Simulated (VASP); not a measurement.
Level of theory: LDA (Ceperley-Alder, Perdew-Zunger), VASP's LDA PAW potentials (set 64) (plane waves; VASP 6.6.1).

The input files of a VASP run:

File KPOINTS:
```
k-points along high-symmetry lines
12
Line-mode
Reciprocal
  0.000000   0.000000   0.000000 ! GAMMA
  0.500000   0.500000   0.500000 ! T

  0.500000   0.500000   0.500000 ! T
  0.812456   0.187544   0.500000 ! H_2

  0.500000  -0.187544   0.187544 ! H_0
  0.500000   0.000000   0.000000 ! L

  0.500000   0.000000   0.000000 ! L
  0.000000   0.000000   0.000000 ! GAMMA

  0.000000   0.000000   0.000000 ! GAMMA
  0.343772  -0.343772   0.000000 ! S_0

  0.656228   0.000000   0.343772 ! S_2
  0.500000   0.000000   0.500000 ! F

  0.500000   0.000000   0.500000 ! F
  0.000000   0.000000   0.000000 ! GAMMA
```

INCAR:
```
ALGO = Normal
ENCUT = 400
PREC = Accurate
SYSTEM = CdHgSe2
LCHARG = F
LREAL = F   ! projection in real space or not
ICHARG = 11
LWAVE = F
EDIFF = 1E-7   ! SCF stop (eV)
SIGMA = 0.05   ! width (eV)
ISMEAR = 0   ! Gaussian
LMAXMIX = 6
LASPH = T   ! aspherical one-centre terms
LORBIT = 11   ! lm-projected
NELM = 100   ! most electronic steps
```

POSCAR:
```
CdHgSe2
1
    2.1384115839     1.2346123698     6.9714687420
   -2.1384115839     1.2346123698     6.9714687420
    0.0000000000    -2.4692247396     6.9714687420
Cd Hg Se
1 1 2
Direct
  0.5003810195   0.5003810195   0.5003810195
  0.9998280399   0.9998280399   0.9998280399
  0.8741414070   0.8741414070   0.8741414070
  0.3756355336   0.3756355336   0.3756355336
```

POTCAR, in this order: Cd Hg Se (LDA.64 set). Program: vasp_std. Read from the step before: CHGCAR.

Output

File OUTCAR:
```
 ion  position               nearest neighbor table
   1  0.500  0.500  0.500-   4 2.61   3 2.61   3 2.61   3 2.61
   2  1.000  1.000  1.000-   4 2.62   4 2.62   4 2.62   3 2.63
   3  0.874  0.874  0.874-   1 2.61   1 2.61   1 2.61   2 2.63
   4  0.376  0.376  0.376-   1 2.61   2 2.62   2 2.62   2 2.62
  LATTYP: Found a trigonal (rhomboedric) cell.
 ALAT       =     7.3958399270
 COS(alpha) =     0.8327994943
 Subroutine PRICEL returns:
 Original cell was already a primitive cell.
 Subroutine GETGRP returns: Found  6 space group operations
The static configuration has the point symmetry C_3v.
The dynamic configuration has the point symmetry C_3v.
 Subroutine INISYM returns: Found  6 space group operations
   k-points           NKPTS =     84   k-points in BZ     NKDIM =     84   number of bands    NBANDS=     22
   number of dos      NEDOS =    301   number of ions     NIONS =      4
   total plane-waves  NPLWV = 110592
   dimension x,y,z NGX =    48 NGY =   48 NGZ =   48
   dimension x,y,z NGXF=    96 NGYF=   96 NGZF=   96
   ions per type =               1   1   2
   PREC   = accura    normal or accurate (medium, high low for compatibility)
   ISTART =      0    job   : 0-new  1-cont  2-samecut
   ICHARG =     11    charge: 1-file 2-atom 10-const
   ISPIN  =      1    spin polarized calculation?
   LNONCOLLINEAR =      F non collinear calculations
   LSORBIT =      F    spin-orbit coupling
   INIWAV =      1    electr: 0-lowe 1-rand  2-diag
   ENCUT  =  400.0 eV  29.40 Ry    5.42 a.u.  12.06 12.06 12.06*2*pi/ulx,y,z
   NELM   =    100;   NELMIN=  2; NELMDL= -5     # of ELM steps
   EDIFF  = 0.1E-06   stopping-criterion for ELM
   LREAL  =      F    real-space projection
   NLSPLINE    = F    spline interpolate recip. space projectors
   LMAXMIX     =    6 max onsite mixed and CHGCAR
   VOSKOWN=      0    Vosko Wilk Nusair interpolation
   EDIFFG = 0.1E-05   stopping-criterion for IOM
   NSW    =      0    number of steps for IOM
   NBLOCK =      1;   KBLOCK =      1    inner block; outer block
   IBRION =     -1    ionic relax: 0-MD 1-quasi-New 2-CG
   NFREE  =      0    steps in history (QN), initial steepest desc. (CG)
   ISIF   =      2    stress and relaxation
...
```

**OSZICAR**
```
       N       E                     dE             d eps       ncg     rms          rms(c)
DAV:   1     0.219061296378E+03    0.21906E+03   -0.15125E+04  3696   0.119E+03
DAV:   2     0.121201007607E+01   -0.21785E+03   -0.21312E+03  4188   0.323E+02
DAV:   3    -0.984482400567E+01   -0.11057E+02   -0.10964E+02  4284   0.727E+01
DAV:   4    -0.995099802204E+01   -0.10617E+00   -0.10574E+00  4164   0.657E+00
DAV:   5    -0.995198538044E+01   -0.98736E-03   -0.98727E-03  4380   0.566E-01
DAV:   6    -0.995200631413E+01   -0.20934E-04   -0.20930E-04  4284   0.677E-02
DAV:   7    -0.995200699323E+01   -0.67910E-06   -0.67897E-06  4386   0.955E-03
DAV:   8    -0.995200701974E+01   -0.26513E-07   -0.26633E-07  3328   0.154E-03
   1 F= -.99520070E+01 E0= -.99496603E+01  d E =-.469347E-02
```

### OUTCAR
```
 val. band max:        1.4187294646   @ k =   0.0000   0.0000   0.0000

 cond. band min:       1.4797057114   @ k =   0.0455   0.0455   0.0455



 k-point     1 :       0.0000    0.0000    0.0000
  band No.  band energies     occupation
      1     -11.8264      2.00000
      2     -11.3469      2.00000
      3      -6.8546      2.00000
      4      -6.8546      2.00000
      5      -6.6646      2.00000
      6      -6.5112      2.00000
      7      -6.5112      2.00000
      8      -5.5101      2.00000
      9      -5.5101      2.00000
     10      -4.9796      2.00000
     11      -4.8798      2.00000
     12      -4.8798      2.00000
     13      -3.7844      2.00000
     14       0.4280      2.00000
     15       0.4280      2.00000
     16       0.9812      2.00000
     17       1.3840      1.85589
     18       1.4187      1.36728
     19       1.4187      1.36727
     20       3.0542      0.00000
     21       6.9553      0.00000
     22       6.9781      0.00000

 k-point     2 :       0.0455    0.0455    0.0455
  band No.  band energies     occupation
      1     -11.8244      2.00000
      2     -11.3491      2.00000
      3      -6.8544      2.00000
      4      -6.8544      2.00000
      5      -6.6657      2.00000
      6      -6.5111      2.00000
      7      -6.5111      2.00000
      8      -5.5104      2.00000
      9      -5.5104      2.00000
     10      -4.9948      2.00000
     11      -4.8799      2.00000
     12      -4.8799      2.00000
     13      -3.7552      2.00000
     14       0.4316      2.00000
     15       0.4316      2.00000
     16       0.8762      2.00000
     17       1.4137      1.46430
     18       1.4137      1.46429
     19       1.4797      0.21248
     20       3.0567      0.00000
     21       6.9609      0.00000
     22       6.9633      0.00000

 k-point     3 :       0.0909    0.0909    0.0909
  band No.  band energies     occupation
      1     -11.8183      2.00000
      2     -11.3558      2.00000
...
```

The density is held fixed in this step, so its total energy and stress have no physical meaning. Unless said otherwise, spin-orbit coupling is left out, though it shifts the bands of the heavy elements here. With 36 electrons, 18 bands would be filled, but bands 18 and 19 are degenerate at Γ and both partly occupied, so there is no gap at this level. The printed valence and conduction band edges sort states by occupation and don't mark a real gap.

The structure comes from a computed database's CdHgSe2 entry (R3m); how it stands against other phases isn't given here. It was relaxed first, which changed the volume by -6 %.
